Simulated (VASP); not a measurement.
The cell holds one CdS (wurtzite) (1 1 -2 0) slab, with vacuum along c, ions free to move until forces fall under 0.03 eV/Å, no reconstruction beyond this cell, dipole correction on. Ionisation potential and electron affinity count from the cell's own band edges, surface states included.

```
CdS
1.0
    7.28354     0.00000     0.00000
    0.00000     6.82974     0.00000
    0.00000     0.00000    25.74896
Cd S
10 10
Direct
  0.11415   0.03149   0.35394
  0.88585   0.53149   0.35394
  0.66701   0.98809   0.41588
  0.33299   0.48809   0.41588
  0.16551   0.98929   0.50000
  0.83449   0.48929   0.50000
  0.66701   0.98809   0.58412
  0.33299   0.48809   0.58412
  0.11415   0.03149   0.64606
  0.88585   0.53149   0.64606
  0.18289   0.37609   0.33174
  0.81711   0.87609   0.33174
  0.66922   0.36802   0.41805
  0.33078   0.86802   0.41805
  0.17071   0.36833   0.50000
  0.82929   0.86833   0.50000
  0.66922   0.36802   0.58195
  0.33078   0.86802   0.58195
  0.18289   0.37609   0.66826
  0.81711   0.87609   0.66826
```

All values below come from PBE GGA, VASP's PBE PAW potentials (set 64) (plane waves; VASP 6.6.1). Settings: 400 eV cut-off, 3×3×1 Γ-centred mesh, Gaussian smearing of 0.050 eV, potentials Cd S.

Slab and bulk use different k-meshes, so the surface energy is good to a few per cent at best.

```
Property                      Value
------------------------  ---------
surface energy            0.32 J/m²
ionisation potential        6.06 eV
electron affinity           4.35 eV
band gap (on the k-mesh)    1.71 eV
```

The cell is a thin slab with vacuum, built from CdS (wurtzite): (110) face.
